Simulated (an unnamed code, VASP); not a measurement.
# Cross-check of Mg (Mg(0001) film of 5 layers) between VASP and the unnamed code, part 3 of 3

Wanted: the spread between two codes on one cell, functional and k mesh. The cell is taken from a series of runs on this material, whose earlier steps may have relaxed, scaled, displaced or heated it; both programs get it as it stands.

VASP 6.6.1 and the unnamed code.

So far: Starting point; VASP: zone-centre phonons, PBEsol.

### Step 3. The unnamed code: zone-centre phonons, PBEsol

Level of this step: the unnamed code beside VASP: Kohn-Sham DFT, plane waves, PBEsol (unnamed code).

The unnamed code runs on its default PAW (the set named soft_2) files.

The same cell, functional, mesh and smearing now go to the unnamed code, which takes its cutoff from its data sets.

input.yaml reads:

```yaml
crystal:
  lattice:
    - [3.1488280838, 0.0, 0.0]
    - [-1.5744140419, 2.7269651127, 0.0]
    - [0.0, 0.0, 44.7290752822]
  atoms:
    - { symbol: Mg, position: [0.3333333333, 0.6666666667, 0.1248419468] }
    - { symbol: Mg, position: [0.6666666667, 0.3333333333, 0.1829946577] }
    - { symbol: Mg, position: [0.3333333333, 0.6666666667, 0.2399394562] }
    - { symbol: Mg, position: [0.6666666667, 0.3333333333, 0.2968842548] }
    - { symbol: Mg, position: [0.3333333333, 0.6666666667, 0.3550369657] }
  periodic: [true, true, false]
kpoints:
  mp_grid: { grid: [9, 9, 1] }
hamiltonian:
  xc: pbesol
scf:
  occupations: { method: methfessel_paxton, width: 0.2 }
output:
  eigenvalues: true
phonons:
  method: dfpt
  qmesh: [3, 3, 1]
  temperatures: { t_max: 1000, t_step: 50 }
  qpath:
    path:
      - [0.0, 0.0, 0.0]
      - [0.5, 0.0, 0.0]
      - [0.33333333, 0.33333333, 0.0]
      - [0.0, 0.0, 0.0]
    npoints: 10
  electrical_resistivity:
    mesh: [12, 12, 1]
    temperatures: [20.0, 50.0, 77.0, 100.0, 150.0, 200.0, 300.0, 400.0, 600.0, 800.0]
```

On the command line:

```bash
dft run input.yaml --threads 4 --pin off --max-ram 16384MiB --backend cpu --events-out ev --progress --plain --runs-dir out
```

Numbers of over 12 decimals in the logs are rounded to 6 here.

The program printed:

```text
Warning: crystal.symmetry: narrowed to the stabiliser of the run's FFT grids — unitary ops 12 → 6. A phonons.method: dfpt run fills in the rows of the dynamical matrix that it does not solve by its symmetry operations, which is exact only for operations that map its FFT grids onto themselves: filled in by any other, the frequencies could depend on the order in which like atoms are typed, or, by more than the grids' own error, on where the crystal sits among the grids' points. Excluded: 6 operations. The run can therefore solve more perturbations, solve them on more k-points, or both, and cost more. [rest of the remark cut]
Engine: dft, aarch64-unknown-linux-gnu
Pseudopotentials: kind: paw
Pseudopotential: Mg, paw, valence charge 10, recommended cutoff 420 eV (normal), Mg.paw
Functional definition: PBEsol
  exchange = pbesol_x
  correlation = pbesol_c
Crystal: 5 atoms, lattice volume = 384.077 Å³
Basis set: ecut = 420 eV, 7409 PW (Γ), exchange–correlation on 48×48×600 points (8 copies of the dense FFT grid, shifted against one another)
Bands: 30, of which v1, the nominal top of the filled ones, is band 25 counted from 1 (24 counted from 0)
Symmetry: 12 space group operations
k-points: 12 of 81 (irreducible under 6 space group operations, time reversal used)
Non-local potential: Mg, projectors of the file, l = 0: 3, l = 1: 2, l = 2: 1
PAW form: soft (Blöchl's): semilocal exchange-correlation on the pseudo side does not see the compensation charge
PAW frozen core: Mg, regenerated for the run's functional, and the local potential with it (the file was generated under x = pbe(κ = 0.804, μ = 0.219515), c = pbe(β = 0.066725))
PAW one-centre angular grid: Mg, 110 points (default); XC on 64 Gauss nodes
Initial density: superposition of atomic densities (neutral atoms: chi_scale 0, normalization atom), corrected by the library's trained network
Initial wavefunctions: pseudopotential atomic-orbital guess
Functional: x = pbesol(κ = 0.804, μ = 0.123457), c = pbesol(β = 0.046)
SCF iter   1: F=—  HF=-9559.555513 eV  |F-HF|=—  |Δ(HF+E_count)|=         —  Δρ=1.16e-3  dr2=2.88e-2  ethr=1.77e-3  ⟨swp⟩=14.5  Hψ=2255  notcnv=0
preconditioner: auto → LDOS  [metal: Δε(μ)=0.012 eV  Ē_g=4.770 eV  σ=0.200 eV  W_gap=0.05  n_scr=26 (ndim 8)  ℏωp=6.0 eV  f_vac=0.668  D(μ)=3.81/eV (n_scr^D=18)  β→1.0]
SCF iter   2: F=—  HF=-9559.551418 eV  |F-HF|=—  |Δ(HF+E_count)|=   4.09e-3  S|Δr|=    0.00e0  Δρ=6.25e-4  dr2=2.25e-3  ethr=5.75e-5  ⟨swp⟩=3.1  Hψ=885  notcnv=0
SCF iter   3: F=—  HF=-9559.550773 eV  |F-HF|=—  |Δ(HF+E_count)|=   6.45e-4  S|Δr|=    0.00e0  Δρ=2.43e-4  dr2=4.54e-4  ethr=4.50e-6  ⟨swp⟩=2.0  Hψ=672  notcnv=0
SCF iter   4: F=—  HF=-9559.550649 eV  |F-HF|=—  |Δ(HF+E_count)|=   1.24e-4  S|Δr|=    0.00e0  Δρ=3.34e-5  dr2=2.95e-5  ethr=9.07e-7  ⟨swp⟩=3.2  Hψ=857  notcnv=0
SCF iter   5: F=—  HF=-9559.550648 eV  |F-HF|=—  |Δ(HF+E_count)|=   1.01e-6  S|Δr|=    0.00e0  Δρ=8.72e-6  dr2=8.28e-7  ethr=5.89e-8  ⟨swp⟩=2.0  Hψ=413  notcnv=0
SCF iter   6: F=—  HF=-9559.550599 eV  |F-HF|=—  |Δ(HF+E_count)|=   4.86e-5  S|Δr|=    0.00e0  Δρ=2.14e-6  dr2=5.78e-8  ethr=1.66e-9  ⟨swp⟩=2.8  Hψ=454  notcnv=0
[...]
k-point 1: bands = [... 21 lower, -9.8069, -8.9124, -7.7022, -6.1344, -4.7160, -2.7525, -1.1664 (-1.1665°), -0.1334, ... 1 higher]
  k-point 2: bands = [... 21 lower, -9.0639, -8.1754, -6.9724, -5.4116, -4.0207, -2.0734, -0.4988 (-0.4988°), 0.5616, ... 1 higher]
  k-point 11: bands = [... 21 lower, -4.1249, -4.0840, -3.7508, -3.6859, -3.4927, -3.1970, -2.8735, -1.8045, ... 1 higher]
  ° read free of the cell's end (the report's vacuum.weakly_bound_levels)
--- Phonons (Γ-DFPT): 10 representative perturbations + reference (Σ response iterations 46) ---
  ASR residual: 5.123e-5 → 0.000e0 eV/Å²; symmetrization residual: 3.882e-7 eV/Å²
  The last average, over the group as it would stand without the narrowing to the FFT grids, took up to 1.579e-7 eV/Å² of the zone centre's force constants
  ASR residual per site (eV/Å²): 1.63e-5 4.22e-5 5.12e-5 4.36e-5 2.36e-5
  Γ frequencies (cm⁻¹): 0.00 0.00 0.00 43.01 43.01 78.63 78.63 92.20 104.90 104.90 122.97 122.97 139.44 197.37 248.92
--- Phonons (arbitrary-q DFPT): 3 irreducible q on the 3×3×1 mesh ---
  q = [0.0000, 0.0000, 0.0000] (star 1, of the zone-centre solve; hermiticity 2.60e-7, symmetrization 1.08e-11, taken by the last average 5.29e-8): -0.00 0.00 0.00 43.01 43.01 78.63 78.63 92.20 104.90 104.90 122.97 122.97 139.44 197.37 248.92
  q = [0.0000, 0.3333, 0.0000] (star 6, 15 solved perturbations on 45 of 81 k-point pairs; hermiticity 3.70e-8, symmetrization 7.38e-11, taken by the last average 3.88e-8): 103.32 107.99 114.27 126.56 141.77 142.32 159.22 167.32 173.95 197.62 201.01 215.17 216.15 234.59 235.98
  q = [0.3333, 0.3333, 0.0000] (star 2, 10 solved perturbations in 320 linear systems a pass and spin channel, the states on 45 of 81 k-point pairs; hermiticity 5.04e-8, symmetrization 1.19e-8, taken by the last average 4.41e-8): 123.56 124.17 144.28 155.51 160.84 188.56 198.90 199.57 200.31 205.05 215.76 219.91 224.31 232.34 232.55
  sum rule: each row above includes the acoustic sum rule's correction from the zone centre's row sums; it moved no ω² by more than (0.76 cm⁻¹)²
  mesh force constants: q→R imaginary residual 0.00e0; ASR residual 5.123e-5 → 0.000e0 eV/Å²; symmetrization residual 3.109e-15 eV/Å²
  interpolated dispersion: 31 rows × 15 modes
  density of states and harmonic sums: on the 24×24×1 q-mesh, interpolated from the force constants of a 3×3×1 supercell (no non-analytic term)
  largest difference from the sums on the solved wave vectors: F 6.48e-2 eV, S 9.30e-5 and C_V 2.83e-5 eV/K
  zero-point energy: 0.154535 eV/cell   skipped modes (ω ≤ 0): 3   left out of the sums: 3.47e-4 of the cell's modes: C_V's classical limit lies that fraction below 3 k_B per atom; for a crystal, a wire or a layer, F and S can be off by more, and a phonons.interpolated_qmesh denser along its periods is the remedy for the sampling
--- Electrical resistivity: potentials and phonons of a 3×3×1 supercell ---
  scattering by harmonic phonons alone, with no dipole-dipole term; scattering by other electrons, impurities, surfaces and spin disorder is left out, and so is spin–orbit coupling
  the resistivity is that of a variational response, whose dependence on the energy is improved iteratively
  tensors lie in the sheet's plane, the Hall coefficient along its normal; that, the resistivity and the plasma energy are of the whole cell, vacuum included; the cell is 44.729 Å high
  at the Fermi level of each mesh (of a tensor half of its trace):
           mesh   spin    states/(eV spin)  plasma energy (eV)         λ      λ_tr    ħω_log (meV)
        12×12×1                     1.0477              3.8540    0.2717    0.2025          17.708
          6×6×1                     0.7868              3.9229    0.1858    0.1415          19.681
          3×3×1                    76.2203              3.0869   62.4064   18.0289          22.380
  resistivity on the deck's mesh, µΩ·cm:
     T (K)       trace/2  mesh converged            xx            yy            zz    lowest order   relaxation time
     20.00     2.5415e-2              no     2.5415e-2     2.5415e-2      0.0000e0       4.3887e-2         3.6042e-2
     50.00     6.4456e-1              no     6.4456e-1     6.4456e-1      0.0000e0       8.5289e-1         7.8768e-1
     77.00      2.0864e0              no      2.0864e0      2.0864e0      0.0000e0        2.5014e0          2.5477e0
    100.00      3.6700e0              no      3.6700e0      3.6700e0      0.0000e0        4.1558e0          4.5075e0
    150.00      7.2324e0              no      7.2324e0      7.2324e0      0.0000e0        7.7375e0          8.9533e0
    200.00      1.0661e1              no      1.0661e1      1.0661e1      0.0000e0        1.1100e1          1.3235e1
    300.00      1.7044e1              no      1.7044e1      1.7044e1      0.0000e0        1.7497e1          2.1205e1
    400.00      2.3146e1              no      2.3146e1      2.3146e1      0.0000e0        2.3694e1          2.8834e1
    600.00      3.5044e1              no      3.5044e1      3.5044e1      0.0000e0        3.5793e1          4.3697e1
    800.00      4.6557e1              no      4.6557e1      4.6557e1      0.0000e0        4.7534e1          5.8129e1
  sheet resistance at 20 K: 0.05682 Ω
  mean free path at 20 K (of a tensor half of its trace): 16249 nm by what each carries, 11572 by the Fermi surface alone
  Hall coefficient in a weak field at 20 K (along the normal): -5.437e-10 m³/C (as a tensor it moves by 3.7 % between the two finest meshes); by each state's relaxation time: (none: it, or that of a finer mesh, parts from a neighbouring mesh's by over half of the finer one's); by a constant relaxation time: -1.274e-10 m³/C
  sheet resistance at 50 K: 1.441 Ω
  mean free path at 50 K (of a tensor half of its trace): 581 nm by what each carries, 456 by the Fermi surface alone
  Hall coefficient in a weak field at 50 K (along the normal): -2.658e-10 m³/C (as a tensor it moves by 10.8 % between the two finest meshes); by each state's relaxation time: -4.749e-10 m³/C; by a constant relaxation time: -1.017e-10 m³/C
  sheet resistance at 77 K: 4.664 Ω
  mean free path at 77 K (of a tensor half of its trace): 171 nm by what each carries, 141 by the Fermi surface alone
  Hall coefficient in a weak field at 77 K (along the normal): -2.380e-10 m³/C (as a tensor it moves by 15.6 % between the two finest meshes); by each state's relaxation time: (none: it, or that of a finer mesh, parts from a neighbouring mesh's by over half of the finer one's); by a constant relaxation time: -9.211e-11 m³/C
  sheet resistance at 100 K: 8.205 Ω
  mean free path at 100 K (of a tensor half of its trace): 94.8 nm by what each carries, 80.1 by the Fermi surface alone
  Hall coefficient in a weak field at 100 K (along the normal): -2.132e-10 m³/C (as a tensor it moves by 36.6 % between the two finest meshes); by each state's relaxation time: (none: it, or that of a finer mesh, parts from a neighbouring mesh's by over half of the finer one's); by a constant relaxation time: -8.200e-11 m³/C
  sheet resistance at 150 K: 16.17 Ω
  mean free path at 150 K (of a tensor half of its trace): 46.8 nm by what each carries, 40.7 by the Fermi surface alone
  sheet resistance at 200 K: 23.84 Ω
  mean free path at 200 K (of a tensor half of its trace): 31.3 nm by what each carries, 27.6 by the Fermi surface alone
  sheet resistance at 300 K: 38.11 Ω
  mean free path at 300 K (of a tensor half of its trace): 19.5 nm by what each carries, 17.3 by the Fermi surface alone
  sheet resistance at 400 K: 51.75 Ω
  mean free path at 400 K (of a tensor half of its trace): 14.4 nm by what each carries, 12.7 by the Fermi surface alone
  sheet resistance at 600 K: 78.35 Ω
  mean free path at 600 K (of a tensor half of its trace): 9.50 nm by what each carries, 8.39 by the Fermi surface alone
  sheet resistance at 800 K: 104.1 Ω
  mean free path at 800 K (of a tensor half of its trace): 7.18 nm by what each carries, 6.32 by the Fermi surface alone
  the resistivity times a path that all electrons share, by the Fermi surface of the deck's mesh alone (half of the trace): 2.941e-15 Ω·m²
  not converged in the mesh (λ; λ_tr; the resistivity at 20 K by 64.55 %; the resistivity at 50 K by 33.70 %; the resistivity at 77 K by 23.04 %; the resistivity at 100 K by 22.09 %; the resistivity at 150 K by 24.12 %; the resistivity at 200 K by 24.39 %; the resistivity at 300 K by 25.98 %; the resistivity at 400 K by 26.03 %; the resistivity at 600 K by 25.25 %; the resistivity at 800 K by 23.49 %): between neighb [...]
  vibrations of 9 cells: unjudged by the run; compare a larger repeat
  the changes of the potential over all sites missed a rigid shift's by 0.46 % (the site terms' by 0.08 %)
```

Wall time 10 min (4 threads of Arm Neoverse V1, shared host); peak memory 5.1 GiB.

### Step 4. Side by side

Known differences besides the potentials themselves: the unnamed code cuts the interaction across the vacuum, VASP repeats the sheet without a dipole correction; VASP's run holds the zone centre alone; the data sets hold 50 valence electrons in the unnamed code (on its default PAW (the set named soft_2) files) and 10 in VASP; the cutoff is 420 eV in the unnamed code and 600 eV in VASP; the unnamed code makes its cores anew for this functional, VASP keeps those of its PBE data sets. Total energies have different zeros and are not compared.

The two programs side by side:

```
                  quantity  unnamed  VASP  difference
optical mode 1 to 2 (cm⁻¹)    43.0   43.5        -0.5
optical mode 3 to 4 (cm⁻¹)    78.6   79.1     -0.56 %
     optical mode 5 (cm⁻¹)    92.2   92.4     -0.24 %
optical mode 6 to 7 (cm⁻¹)   104.9  105.3     -0.39 %
optical mode 8 to 9 (cm⁻¹)   123.0  123.4     -0.35 %
    optical mode 10 (cm⁻¹)   139.4  140.0     -0.44 %
    optical mode 11 (cm⁻¹)   197.4  197.8     -0.22 %
    optical mode 12 (cm⁻¹)   248.9  249.5     -0.23 %
```

Modes are paired by rising frequency, not by their patterns, so a pair may set unlike modes beside each other; they are those without the splitting of longitudinal modes. Where the cell holds vacuum, a pressure given here is an average over it and none of the material.

### Step 5. Outcome

```
r.m.s. difference of the optical zone-centre modes, each program's sorted by frequency (zone-centre phonons, PBEsol) : 0.45 cm⁻¹
difference in optical mode 3 to 4 (zone-centre phonons, PBEsol)                                                      : -0.6 %
```

In words: The r.m.s. difference of the optical zone-centre modes, each program's sorted by frequency is 0.45 cm⁻¹ (zone-centre phonons, PBEsol). The data sets hold unlike numbers of valence electrons (50 in the unnamed code and 10 in VASP), so part of the differences may come from the potentials. Among the rows given in per cent, the largest difference of the zone-centre phonons, PBEsol pair is in optical mode 3 to 4, -0.6 %. Such differences can come from data sets, numerical settings and the points named under the comparisons, not from the functional's error against experiment.

[Lines on the potential files, build, host, timing and source positions are cut from VASP's logs without a mark.]

[Logs are printed without paths, hosts, clocks, repeated set-up lines and the standing remarks that a program may print on its own settings, such as how far it seeks lower states.]

[Hosts, paths, dates, database ids (printed as entryN), source tags and the programs' standing remarks are cut or masked in the printed files.]

[VASP runs that did not converge can be left out without a line of their own.]
